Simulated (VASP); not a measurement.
# KCuBr2 (CuAu-ordered zincblende type (invented)) (P-4m2) in VASP: a series of runs, part 2 of 2

VASP 6.6.1. The steps go on from the part before.

### Step 4. Relaxation of shape and atoms at fixed volume, PBEsol (volume scaled by 0.9)

INCAR reads:

```
PREC = Accurate ; ENCUT = 600
EDIFF = 1E-6 ; ISMEAR = 0
SIGMA = 0.02 ; LREAL = F
LASPH = T ; NELM = 60
ALGO = Normal ; ISIF = 4
LWAVE = F ; LCHARG = F
GGA = PS ; IBRION = 2
NSW = 80 ; EDIFFG = -0.001
```

KPOINTS reads:

```
regular mesh
0
Gamma
  6 6 4
```

POSCAR reads:

```
KCuBr2
1.0
    4.1750760462      0.0000000000      0.0000000000
    0.0000000000      4.1750760462      0.0000000000
    0.0000000000      0.0000000000      6.5624917537
K Cu Br
1 1 2
Direct
    0.0000000000      0.0000000000      0.0000000000
    0.5000000000      0.5000000000      0.5000000000
    0.0000000000      0.5000000000      0.3265512830
    0.5000000000      0.0000000000      0.6734487170
```

Potentials or basis: VASP PAW PBE potentials, release 64 (K_sv, Cu, Br).

On the command line:

```bash
cat potpaw_PBE.64/K_sv/POTCAR potpaw_PBE.64/Cu/POTCAR potpaw_PBE.64/Br/POTCAR > POTCAR
mpirun -np 1 vasp_std > vasp.out
```

OUTCAR:

```text
PREC = Accurate
   ENCUT = 600
   EDIFF = 1E-6
   ISMEAR = 0
   LREAL = F
   LASPH = T
   NELM = 60
   ISIF = 4
   GGA = PS
   IBRION = 2
   NSW = 80
   EDIFFG = -0.001

 ion  position               nearest neighbor table
   1  0.000  0.000  0.000-   3 2.99   4 2.99   3 2.99   4 2.99
   2  0.500  0.500  0.500-   3 2.38   4 2.38   4 2.38   3 2.38
   3  0.000  0.500  0.327-   2 2.38   2 2.38   1 2.99   1 2.99
   4  0.500  0.000  0.673-   2 2.38   2 2.38   1 2.99   1 2.99

  LATTYP: Found a simple tetragonal cell.
 ALAT       =     4.1750760462
 C/A-ratio  =     1.5718256820

  Lattice vectors:

 A1 = (   4.1750760462,   0.0000000000,   0.0000000000)
 A2 = (   0.0000000000,   4.1750760462,   0.0000000000)
 A3 = (   0.0000000000,   0.0000000000,   6.5624917537)

Analysis of symmetry for initial positions (statically):
=====================================================================
 Subroutine PRICEL returns:
 Original cell was already a primitive cell.

 Routine SETGRP: Setting up the symmetry group for a
 simple tetragonal supercell.

 Subroutine GETGRP returns: Found  8 space group operations
 (whereof  8 operations were pure point group operations)
 out of a pool of 16 trial point group operations.

The static configuration has the point symmetry D_2d.

Analysis of symmetry for dynamics (positions and initial velocities):
=====================================================================
 Subroutine PRICEL returns:
 Original cell was already a primitive cell.

 Routine SETGRP: Setting up the symmetry group for a
 simple tetragonal supercell.

 Subroutine GETGRP returns: Found  8 space group operations
 (whereof  8 operations were pure point group operations)
 out of a pool of 16 trial point group operations.

The dynamic configuration has the point symmetry D_2d.

 Subroutine INISYM returns: Found  8 space group operations
 (whereof  8 operations are pure point group operations),
 and found     1 'primitive' translations

----------------------------------------------------------------------------------------

                                     Primitive cell

  volume of cell :     114.3925

  direct lattice vectors                    reciprocal lattice vectors
     4.175076046  0.000000000  0.000000000     0.239516595  0.000000000  0.000000000
     0.000000000  4.175076046  0.000000000     0.000000000  0.239516595  0.000000000
     0.000000000  0.000000000  6.562491754     0.000000000  0.000000000  0.152381144

  length of vectors
     4.175076046  4.175076046  6.562491754     0.239516595  0.239516595  0.152381144

  position of ions in fractional coordinates (direct lattice)
     0.000000000  0.000000000  0.000000000
     0.500000000  0.500000000  0.500000000
     0.000000000  0.500000000  0.326551283
     0.500000000  0.000000000  0.673448717

  ion indices of the primitive-cell ions
   primitive index   ion index
                 1           1
                 2           2
                 3           3
                 4           4

----------------------------------------------------------------------------------------

 KPOINTS: regular mesh

Automatic generation of k-mesh.
[... 55 lines left out ...]
   NGXF,Y,Z  is equivalent  to a cutoff of  28.67, 28.67, 27.36 a.u.
 SYSTEM =  unknown system
   PREC   = accura    normal or accurate (medium, high low for compatibility)
   ISTART =      0    job   : 0-new  1-cont  2-samecut
   ICHARG =      2    charge: 1-file 2-atom 10-const
   ISPIN  =      1    spin polarized calculation?
   LNONCOLLINEAR =      F non collinear calculations
   LSORBIT =      F    spin-orbit coupling
   LASPH  =      T    aspherical Exc in radial PAW
   ENCUT  =  600.0 eV  44.10 Ry    6.64 a.u.   8.34  8.34 13.11*2*pi/ulx,y,z
   NELM   =     60;   NELMIN=  2; NELMDL= -5     # of ELM steps
   EDIFF  = 0.1E-05   stopping-criterion for ELM
   LREAL  =      F    real-space projection
   EDIFFG = -.1E-02   stopping-criterion for IOM
   NSW    =     80    number of steps for IOM
   IBRION =      2    ionic relax: 0-MD 1-quasi-New 2-CG
   NFREE  =      1    steps in history (QN), initial steepest desc. (CG)
   ISIF   =      4    stress and relaxation
   ISYM   =      2    0-nonsym 1-usesym 2-fastsym
   POTIM  = 0.5000    time-step for ionic-motion
   TEBEG  =    0.0;   TEEND  =   0.0 temperature during run
   PSTRESS=    0.0 pullay stress
   NELECT =      34.0000    total number of electrons
   NUPDOWN=      -1.0000    fix difference up-down
   EMIN   =  10.00;   EMAX   =-10.00  energy-range for DOS
   EFERMI =   0.00;   METHOD = LEGACY
   ISMEAR =     0;   SIGMA  =   0.02  broadening in eV -4-tet -1-fermi 0-gaus
   EFERMI_NEDOS =   21; number of points for ismear=-14 and -15
   IALGO  =     38    algorithm
   IMIX   =      4    mixing-type and parameters
     AMIX     =   0.40;   BMIX     =  1.00
     AMIX_MAG =   1.60;   BMIX_MAG =  1.00
  volume/ion in A,a.u.               =      28.60       192.99
  Fermi-wavevector in a.u.,A,eV,Ry     =   1.092535  2.064591 16.240354  1.193632
  Thomas-Fermi vector in A             =   2.228802
   LORBIT       =      0    0 simple, 1 ext, 2 COOP (PROOUT), +10 PAW based schemes
   GGA     = PS    functional components
   LHFCALC =     F    Hartree Fock is set to
   AEXX    =    0.0000 exact exchange contribution
   IVDW    =     0    specifies the selected vdW correction
   LEPSILON=     F    determine dielectric tensor
   LRPA    =     F    only Hartree local field effects (RPA)
 conjugate gradient relaxation of ions
 non-spin polarized calculation
 Gauss-broadening in eV      SIGMA  =   0.02
  energy-cutoff  :      600.00
  volume of cell :      114.39
 maximum number of plane-waves:      3848
 NGX is ok and might be reduce to    36
   NGX = 17   NGY = 17   NGZ = 27

--------------------------------------- Ionic step        1  -------------------------------------------

 number of electron      34.0000010 magnetization

 Free energy of the ion-electron system (eV)
  ---------------------------------------------------
  ext. energy  EPLUGINS =         0.00000000
  ---------------------------------------------------
  free energy    TOTEN  =       -12.47620954 eV

  energy without entropy =      -12.47620954  energy(sigma->0) =      -12.47620954

------------------------ aborting loop because EDIFF is reached ----------------------------------------

  FORCE on cell =-STRESS in cart. coord.  units (eV):
  Direction    XX          YY          ZZ          XY          YZ          ZX
  --------------------------------------------------------------------------------------
  -------------------------------------------------------------------------------------
  Total        2.5794870      2.5794870      2.7402458      0.0000000      0.0000000     -0.0000000
  in kB       36.1282035     36.1282035     38.3797869      0.0000000      0.0000000     -0.0000000
  external PRESSURE =      36.8787313 kB  Pullay stress =       0.0000000 kB
[... 95 lines left out ...]
  FREE ENERGIE OF THE ION-ELECTRON SYSTEM (eV)
  ---------------------------------------------------
  free  energy   TOTEN  =       -12.4862665430 eV

  energy  without entropy=      -12.4862665430  energy(sigma->0) =      -12.48626654

[... ionic steps 4 to 8 ...]

--------------------------------------- Ionic step        9  -------------------------------------------

 number of electron      33.9999986 magnetization

------------------------ aborting loop because EDIFF is reached ----------------------------------------
[... 71 lines left out ...]
--------------------------------------- Ionic step       11  -------------------------------------------

 number of electron      33.9999986 magnetization

 Free energy of the ion-electron system (eV)
  ---------------------------------------------------
  ext. energy  EPLUGINS =         0.00000000
  ---------------------------------------------------
  free energy    TOTEN  =       -12.49806639 eV

  energy without entropy =      -12.49806639  energy(sigma->0) =      -12.49806639

 E-fermi :   1.7260     XC(G=0):  -8.2630

 val. band max:        1.6279210942   @ k =   0.0000   0.0000   0.5000
 cond. band min:       2.8934952711   @ k =   0.0000   0.0000   0.0000
 fundamental gap:      1.2655741769
 Fermi energy:         1.7259608482

 k-point     1 :       0.0000    0.0000    0.0000
  band No.  band energies     occupation
      1     -28.5069      2.00000
      2     -13.9079      2.00000
      3     -13.7211      2.00000
      4     -12.0898      2.00000
      5     -12.0898      2.00000
      6     -11.7662      2.00000
[... 565 lines left out ...]
     20       7.0240      0.00000
     21       7.1464      0.00000

 [... further k-points ...]
[... 5 lines left out ...]
  --------------------------------------------------------------------------------------
  -------------------------------------------------------------------------------------
  Total        2.1467517      2.1467517      2.1428001      0.0000000      0.0000000      0.0000000
  in kB       30.0673286     30.0673286     30.0119823      0.0000000      0.0000000      0.0000000
  external PRESSURE =      30.0488798 kB  Pullay stress =       0.0000000 kB
[... 19 lines left out ...]
  FREE ENERGIE OF THE ION-ELECTRON SYSTEM (eV)
  ---------------------------------------------------
  free  energy   TOTEN  =       -12.4980663906 eV

  energy  without entropy=      -12.4980663906  energy(sigma->0) =      -12.49806639

 reached required accuracy - stopping structural energy minimisation
```

OSZICAR:

```text
N       E                     dE             d eps       ncg     rms          rms(c)
DAV:   1     0.311234723545E+03    0.31123E+03   -0.15958E+04  1260   0.179E+03
DAV:   2     0.298965039850E+02   -0.28134E+03   -0.27025E+03  1260   0.384E+02
DAV:   3    -0.109109934881E+02   -0.40807E+02   -0.40209E+02  1827   0.146E+02
[... 91 lines left out ...]
DAV:   4    -0.124980662862E+02    0.47266E-05   -0.16051E-05  1746   0.349E-02    0.523E-03
DAV:   5    -0.124980663687E+02   -0.82477E-07   -0.27563E-06  1342   0.128E-02
  10 F= -.12498066E+02 E0= -.12498066E+02  d E =-.508472E-03
       N       E                     dE             d eps       ncg     rms          rms(c)
DAV:   1    -0.124980661244E+02    0.16190E-06   -0.77461E-05  1330   0.488E-02    0.592E-03
DAV:   2    -0.124980663906E+02   -0.26627E-06   -0.45373E-06  1445   0.162E-02
  11 F= -.12498066E+02 E0= -.12498066E+02  d E =-.508494E-03
```

CONTCAR:

```text
KCuBr2
   1.00000000000000
     4.0674533666458652    0.0000000000000000   -0.0000000000000000
     0.0000000000000000    4.0674533666458652    0.0000000000000000
     0.0000000000000000    0.0000000000000000    6.9143663485262765
  K               Cu              Br
     1     1     2
Direct
     0.0000000000000000    0.0000000000000000    0.0000000000000000
     0.5000000000000000    0.5000000000000000    0.5000000000000000
     1.0000000000000000    0.5000000000000000    0.3173165563722637
     0.5000000000000000    0.0000000000000000    0.6826834436277365

  0.00000000E+00  0.00000000E+00  0.00000000E+00
  0.00000000E+00  0.00000000E+00  0.00000000E+00
  0.00000000E+00  0.00000000E+00  0.00000000E+00
  0.00000000E+00  0.00000000E+00  0.00000000E+00
```

Run time: 4.4 min. Hardware: 1 thread of Intel Xeon 6975P-C (Granite Rapids), shared host; peak memory 0.32 GiB.

Results:

| Quantity | Value |
| --- | --- |
| Free energy | -12.4981 eV |
| Energy gained by relaxing | 5.5 meV/atom |
| Ionic steps | 11 |
| Pressure after relaxing | 3.0 GPa |
| Band gap on the k mesh | 1.27 eV, indirect (least direct gap 1.31 eV) |

Step by step:
| step | energy change (eV) | largest force (eV/Å) | pressure (GPa) | volume (Å³) |
| --- | --- | --- | --- | --- |
| 1 | 0.0000 | 0.2397 | 3.69 | 114.39 |
| 2 | -0.0049 | 0.1634 | 3.62 | 114.39 |
| 3 | -0.0101 | 0.0286 | 3.42 | 114.39 |
| 4 | -0.0127 | 0.0315 | 3.36 | 114.39 |
| 5 | -0.0187 | 0.0401 | 3.24 | 114.39 |
| 6 | -0.0197 | 0.0763 | 2.80 | 114.39 |
| 7 | -0.0213 | 0.0577 | 2.95 | 114.39 |
| 8 | -0.0213 | 0.0590 | 2.96 | 114.39 |
| 9 | -0.0218 | 0.0189 | 3.02 | 114.39 |
| 10 | -0.0219 | 0.0010 | 3.01 | 114.39 |
| 11 | -0.0219 | 0.0006 | 3.00 | 114.39 |

Final structure:
```
K Cu Br
1.0
     4.06745    0.00000    0.00000
     0.00000    4.06745    0.00000
     0.00000    0.00000    6.91437
K Cu Br
1 1 2
Direct
  0.00000 0.00000 0.00000
  0.50000 0.50000 0.50000
  0.00000 0.50000 0.31732
  0.50000 0.00000 0.68268
```

Caveat: the cell differs from its parent crystal (volume scaled by 0.9); the PAW data sets were made with another functional, which shifts forces and pressure a little. A k mesh can miss the band edges.

### Step 5. The runs side by side

| task | cell | cutoff (eV) | smearing | gap on the mesh (eV) | pressure (GPa) |
| --- | --- | --- | --- | --- | --- |
| single point | a = 4.073, b = 4.073, c = 6.897 Å, 4 atoms | 520 | gaussian 0.02 eV | 1.27 | 3.0 |
| single point | a = 4.180, b = 4.180, c = 6.837 Å, 4 atoms | 520 | gaussian 0.01 eV | 1.28 | 1.7 |
| relaxation of shape and atoms at fixed volume | relaxed from a = 4.175, b = 4.175, c = 6.562 Å, 4 atoms | 600 | gaussian 0.02 eV | 1.27 | 3.0 |

Alike in all rows: level PBEsol; potentials or basis VASP PAW PBE potentials, release 64 (K_sv, Cu, Br); no spin polarisation; k mesh 6 × 6 × 4.

Caveats: the PAW data sets were made with another functional, which shifts forces and pressure a little.

Total energies depend on the potentials used, so only differences within one code and one set of settings carry meaning.
